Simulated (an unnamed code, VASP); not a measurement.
**One calculation of LiVP, two programs**

```
V P Li
1.0
     4.01153    0.00000    0.00000
    -2.00577    3.47409    0.00000
     0.00000    0.00000    6.51742
V P Li
2 2 2
Direct
  0.33330 0.66667 0.03771
  0.66663 0.33333 0.53771
  0.33330 0.66667 0.42304
  0.66663 0.33333 0.92304
  0.99997 0.00000 0.28926
  0.99997 0.00000 0.78926
```

The cell was built by a generator and needn't be a form met in nature.

Alike in both runs: functional r2SCAN; k mesh 7 × 7 × 4; collinear spin.

The unnamed code relaxed the structure, and its values are those at the end. VASP's run is a single point on that final structure, the one shown.

```csv
,VASP,unnamed code
version,VASP 6.6.1,unnamed code
potentials or method,"VASP PAW PBE potentials, release 64 (V_sv, P, Li_sv)",PAW plane waves
plane-wave cutoff (eV),520,500
occupations,"fermi-dirac, width 0.1 eV",fermi-dirac
valence electrons in the cell,42,42
```

|  | VASP | unnamed code | unnamed code less VASP |
| --- | --- | --- | --- |
| rms of the force components (eV/Å) | 0.019 | 0.001 | -0.0177 |
| net moment per atom (μB) | 0.88 | 0.88 | -0.001 |
| size of the moment on the site where the two differ most (μB) | 2.37 | 2.14 | -0.228 |

Site moments also hang on the region over which each program counts them. The unnamed code warned: «stress_scf_threshold_loose».

Caveats: the PAW data sets were made with another functional, which shifts forces and pressure a little (VASP).

Time and hardware:

|  | unnamed code | VASP |
| --- | --- | --- |
| wall time | 5.1 min | not given |
| run on | 2 threads | 1 core |
| processor | Arm Neoverse V2 | Intel Xeon 6975P-C (Granite Rapids) |
| launch command | `dft run input.yaml --threads 2 --pin off --max-ram 4096MiB --backend cpu --events-out ev --progress --plain --runs-dir out` | `mpirun -np 1 vasp_std > vasp.out` |

Each run was timed once on a host shared with other jobs, which can slow it. The unnamed code's time covers its whole relaxation, of 5 steps. The unnamed code was a development build. These times show the scale of the cost.
